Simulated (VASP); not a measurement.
# BiClO (P4/nmm) in VASP: relaxation of cell and atoms with PBEsol

Aim: the relaxation of cell and atoms of BiClO with PBEsol.

Everything below comes from runs of VASP 6.6.1. Logs are shortened: lines on timing, memory, paths and dates and some standing lists are left out, and cuts for length are marked.

## 1. The cell of the first run

The structure is tetragonal, space group P4/nmm (No. 129). Conventional cell: a = 4.025 Å, b = 4.025 Å, c = 7.096 Å, α = 90.00°, β = 90.00°, γ = 90.00°. Bi (site symmetry 4mm) has 4 O at 2.49 Å and 5 Cl at 3.03 to 3.15 Å within 3.3 Å. O (site symmetry -4m2) has 4 Bi at 2.49 Å and 4 O at 2.85 Å and 4 Cl at 3.20 Å within 3.3 Å. Cl (site symmetry 4mm) has 6 Bi at 3.03 to 3.95 Å and 4 O at 3.20 Å and 8 Cl at 3.55 to 4.02 Å within 4.1 Å.

## 2. Relaxation of cell and atoms, PBEsol

INCAR

```
SYSTEM = BiClO
PREC = Accurate ; ENCUT = 600
EDIFF = 1E-6 ; ISMEAR = 0
SIGMA = 0.05 ; LREAL = .FALSE.
LASPH = .TRUE. ; NELM = 100
ALGO = Normal ; ISIF = 3
LWAVE = .FALSE. ; LCHARG = .FALSE.
GGA = PS ; IBRION = 2
NSW = 80 ; EDIFFG = -0.01
```

KPOINTS

```
regular mesh
0
G
  8 8 4
  0 0 0
```

POSCAR

```
BiClO
1.0
    4.0249228392      0.0000000000      0.0000000000
    0.0000000000      4.0249228392      0.0000000000
    0.0000000000      0.0000000000      7.0960075166
Bi O Cl
2 2 2
Direct
    0.5000000000      0.0000000000      0.2058000000
    0.0000000000      0.5000000000      0.7942000000
    0.0000000000      0.0000000000      0.0000000000
    0.5000000000      0.5000000000      0.0000000000
    0.5000000000      0.0000000000      0.6497000000
    0.0000000000      0.5000000000      0.3503000000
```

Potentials or basis: VASP PAW PBE potentials, release 64 (Bi_d, O, Cl).

Launch:

```sh
cat potpaw_PBE.64/Bi_d/POTCAR potpaw_PBE.64/O/POTCAR potpaw_PBE.64/Cl/POTCAR > POTCAR
mpirun -np 1 vasp_std > vasp.out
```

OUTCAR:

```text
SYSTEM = BiClO
   PREC = Accurate
   ENCUT = 600
   EDIFF = 1E-6
   ISMEAR = 0
   LREAL = .FALSE.
   LASPH = .TRUE.
   NELM = 100
   ISIF = 3
   GGA = PS
   IBRION = 2
   NSW = 80
   EDIFFG = -0.01

 ion  position               nearest neighbor table
   1  0.500  0.000  0.206-   3 2.49   4 2.49   4 2.49   3 2.49   6 3.03   6 3.03   6 3.03   6 3.03
                             5 3.15
   2  0.000  0.500  0.794-   3 2.49   4 2.49   3 2.49   4 2.49   5 3.03   5 3.03   5 3.03   5 3.03
                             6 3.15
   3  0.000  0.000  0.000-   2 2.49   2 2.49   1 2.49   1 2.49
   4  0.500  0.500  0.000-   2 2.49   2 2.49   1 2.49   1 2.49
   5  0.500  0.000  0.650-   2 3.03   2 3.03   2 3.03   2 3.03   1 3.15
   6  0.000  0.500  0.350-   1 3.03   1 3.03   1 3.03   1 3.03   2 3.15

  LATTYP: Found a simple tetragonal cell.
 ALAT       =     4.0249228392
 C/A-ratio  =     1.7630170317

  Lattice vectors:

 A1 = (   4.0249228392,   0.0000000000,   0.0000000000)
 A2 = (   0.0000000000,   4.0249228392,   0.0000000000)
 A3 = (   0.0000000000,   0.0000000000,   7.0960075166)

Analysis of symmetry for initial positions (statically):
=====================================================================
 Subroutine PRICEL returns:
 Original cell was already a primitive cell.

 Routine SETGRP: Setting up the symmetry group for a
 simple tetragonal supercell.

 Subroutine GETGRP returns: Found 16 space group operations
 (whereof  8 operations were pure point group operations)
 out of a pool of 16 trial point group operations.

The static configuration has the point symmetry D_2d.
 The point group associated with its full space group is D_4h.

Analysis of symmetry for dynamics (positions and initial velocities):
=====================================================================
 Subroutine PRICEL returns:
 Original cell was already a primitive cell.

 Routine SETGRP: Setting up the symmetry group for a
 simple tetragonal supercell.

 Subroutine GETGRP returns: Found 16 space group operations
 (whereof  8 operations were pure point group operations)
 out of a pool of 16 trial point group operations.

The dynamic configuration has the point symmetry D_2d.
 The point group associated with its full space group is D_4h.

 Subroutine INISYM returns: Found 16 space group operations
 (whereof  8 operations are pure point group operations),
 and found     1 'primitive' translations

----------------------------------------------------------------------------------------

[... 123 lines left out ...]
  Thomas-Fermi vector in A             =   2.420106
   LORBIT       =      0    0 simple, 1 ext, 2 COOP (PROOUT), +10 PAW based schemes
   GGA     = PS    functional components
   LHFCALC =     F    Hartree Fock is set to
   AEXX    =    0.0000 exact exchange contribution
   IVDW    =     0    specifies the selected vdW correction
   LEPSILON=     F    determine dielectric tensor
   LRPA    =     F    only Hartree local field effects (RPA)
 conjugate gradient relaxation of ions
 non-spin polarized calculation
 Gauss-broadening in eV      SIGMA  =   0.05
  energy-cutoff  :      600.00
  volume of cell :      114.96
 maximum number of plane-waves:      3868
   NGX = 17   NGY = 17   NGZ = 29

--------------------------------------- Ionic step        1  -------------------------------------------

 number of electron      56.0000018 magnetization

 Free energy of the ion-electron system (eV)
  ---------------------------------------------------
  ext. energy  EPLUGINS =         0.00000000
  ---------------------------------------------------
  free energy    TOTEN  =       -29.79481925 eV

  energy without entropy =      -29.79481925  energy(sigma->0) =      -29.79481925

------------------------ aborting loop because EDIFF is reached ----------------------------------------

  FORCE on cell =-STRESS in cart. coord.  units (eV):
  Direction    XX          YY          ZZ          XY          YZ          ZX
  --------------------------------------------------------------------------------------
  -------------------------------------------------------------------------------------
  Total       -5.6692388     -5.6692388     -7.6338975      0.0000000      0.0000000      0.0000000
  in kB      -79.0143825    -79.0143825   -106.3965938      0.0000000      0.0000000      0.0000000
  external PRESSURE =     -88.1417862 kB  Pullay stress =       0.0000000 kB
[... 101 lines left out ...]
  FREE ENERGIE OF THE ION-ELECTRON SYSTEM (eV)
  ---------------------------------------------------
  free  energy   TOTEN  =       -30.6676116741 eV

  energy  without entropy=      -30.6676116741  energy(sigma->0) =      -30.66761167

[... ionic steps 4 to 18 ...]

--------------------------------------- Ionic step       19  -------------------------------------------

 number of electron      55.9999983 magnetization

------------------------ aborting loop because EDIFF is reached ----------------------------------------
[... 75 lines left out ...]
--------------------------------------- Ionic step       21  -------------------------------------------

 number of electron      55.9999985 magnetization

 Free energy of the ion-electron system (eV)
  ---------------------------------------------------
  ext. energy  EPLUGINS =         0.00000000
  ---------------------------------------------------
  free energy    TOTEN  =       -30.87677226 eV

  energy without entropy =      -30.87677226  energy(sigma->0) =      -30.87677226

 E-fermi :   5.0292     XC(G=0): -10.5650

 val. band max:        4.7267614260   @ k =   0.3750   0.0000   0.5000
 cond. band min:       7.2577322108   @ k =   0.0000   0.0000   0.5000
 fundamental gap:      2.5309707848
 Fermi energy:         5.0291696695

 k-point     1 :       0.0000    0.0000    0.0000
  band No.  band energies     occupation
      1     -17.1159      2.00000
      2     -16.9109      2.00000
      3     -16.9109      2.00000
      4     -16.9081      2.00000
      5     -16.9010      2.00000
      6     -16.8663      2.00000
[... 853 lines left out ...]
     32       9.9856      0.00000
     33      10.8720      0.00000

 [... further k-points ...]

------------------------ aborting loop because EDIFF is reached ----------------------------------------

  FORCE on cell =-STRESS in cart. coord.  units (eV):
  Direction    XX          YY          ZZ          XY          YZ          ZX
  --------------------------------------------------------------------------------------
  -------------------------------------------------------------------------------------
  Total        0.0119226      0.0119226      0.0125794      0.0000000      0.0000000      0.0000000
  in kB        0.1726823      0.1726823      0.1821954      0.0000000      0.0000000      0.0000000
  external PRESSURE =       0.1758533 kB  Pullay stress =       0.0000000 kB
[... 21 lines left out ...]
  FREE ENERGIE OF THE ION-ELECTRON SYSTEM (eV)
  ---------------------------------------------------
  free  energy   TOTEN  =       -30.8767722581 eV

  energy  without entropy=      -30.8767722581  energy(sigma->0) =      -30.87677226

 reached required accuracy - stopping structural energy minimisation
```

OSZICAR:

```text
N       E                     dE             d eps       ncg     rms          rms(c)
DAV:   1     0.684484032576E+03    0.68448E+03   -0.30373E+04  2970   0.213E+03
DAV:   2     0.739362247817E+02   -0.61055E+03   -0.59913E+03  3092   0.549E+02
DAV:   3    -0.290023642974E+02   -0.10294E+03   -0.99314E+02  3755   0.210E+02
[... 197 lines left out ...]
DAV:   1    -0.308769501581E+02   -0.19826E-03   -0.22065E-02  3210   0.906E-01    0.860E-02
DAV:   2    -0.308768441186E+02    0.10604E-03   -0.75484E-04  3914   0.268E-01    0.476E-02
DAV:   3    -0.308767757253E+02    0.68393E-04   -0.12910E-04  4153   0.120E-01    0.154E-02
DAV:   4    -0.308767727631E+02    0.29622E-05   -0.31219E-05  4503   0.437E-02    0.513E-03
DAV:   5    -0.308767722581E+02    0.50504E-06   -0.32244E-06  2697   0.154E-02
  21 F= -.30876772E+02 E0= -.30876772E+02  d E =-.207869E-03
```

Run time: 36 min. Hardware: 1 thread of Intel Xeon 8259CL, shared host; peak memory 0.38 GiB.

What came out:

```yaml
Free_energy: -30.8768 eV
Relaxed_volume: 18.44 Å³/atom
Relaxed_cell: a = 3.881 Å, b = 3.881 Å, c = 7.346 Å, α = 90.00°, β = 90.00°, γ = 90.00°
Space_group_after_relaxing_to_0.1_Å: P4/nmm (No. 129)
Energy_gained_by_relaxing: 180.3 meV/atom
Ionic_steps: 21
Pressure_after_relaxing: 0.0 GPa
Largest_force_after_relaxing: 0.008 eV/Å
Band_gap_on_the_k_mesh: 2.53 eV (least direct gap 2.90 eV)
```

Forces on the atoms (eV/Å):
```
Bi   0.000  0.000 -0.006
Bi   0.000  0.000  0.006
O    0.000  0.000  0.000
O    0.000  0.000  0.000
Cl   0.000  0.000 -0.008
Cl   0.000  0.000  0.008
```

Step by step:
```csv
step,energy change (eV),largest force (eV/Å),pressure (GPa),volume (Å³)
1,0.0000,3.6674,-8.81,114.96
2,-0.6944,0.5500,11.29,98.29
3,-0.8728,1.0641,3.18,102.98
4,-0.8731,0.9932,3.53,102.75
5,-1.0189,0.1508,1.23,106.56
6,-1.0327,0.1811,0.43,108.22
7,-1.0564,0.0572,-0.54,109.27
8,-1.0628,0.3013,-1.41,110.28
9,-1.0744,0.2136,-0.52,109.60
10,-1.0760,0.1675,0.00,109.24
11,-1.0775,0.0830,0.13,109.26
12,-1.0781,0.0709,0.29,109.28
13,-1.0789,0.0680,0.02,109.67
14,-1.0791,0.0657,-0.19,109.97
15,-1.0800,0.0503,-0.13,110.03
16,-1.0814,0.0084,0.04,110.19
17,-1.0816,0.0172,0.13,110.27
18,-1.0817,0.0431,-0.13,110.64
19,-1.0817,0.0297,-0.07,110.54
20,-1.0819,0.0118,0.00,110.60
21,-1.0820,0.0075,0.02,110.62
```

Final structure:
```
Bi O Cl
1.0
     3.88056    0.00000    0.00000
     0.00000    3.88056    0.00000
     0.00000    0.00000    7.34589
Bi O Cl
2 2 2
Direct
  0.50000 0.00000 0.17203
  0.00000 0.50000 0.82797
  0.00000 0.00000 0.00000
  0.50000 0.50000 0.00000
  0.50000 0.00000 0.64904
  0.00000 0.50000 0.35096
```

Levels at points of the mesh, in eV from the valence-band top:
```csv
k point,band 26,band 27,band 28,band 29,band 30,band 31
"(0.00, 0.00, 0.00)",-1.09,-0.99,-0.79,3.06,3.74,5.33
"(0.50, 0.00, 0.00)",-0.94,-0.08,-0.08,4.53,4.53,5.17
"(0.50, 0.50, 0.00)",-0.74,-0.60,-0.60,4.10,4.10,5.79
"(0.00, 0.00, 0.50)",-0.85,-0.42,-0.37,2.53,2.94,5.34
"(0.50, 0.00, 0.50)",-0.72,-0.07,-0.07,4.33,4.33,5.25
"(0.50, 0.50, 0.50)",-1.46,-0.60,-0.60,4.50,4.50,6.03
```

Caveat: the PAW data sets were made with another functional, which shifts forces and pressure a little; spin-orbit coupling is left out, which moves the levels of the heavy elements.
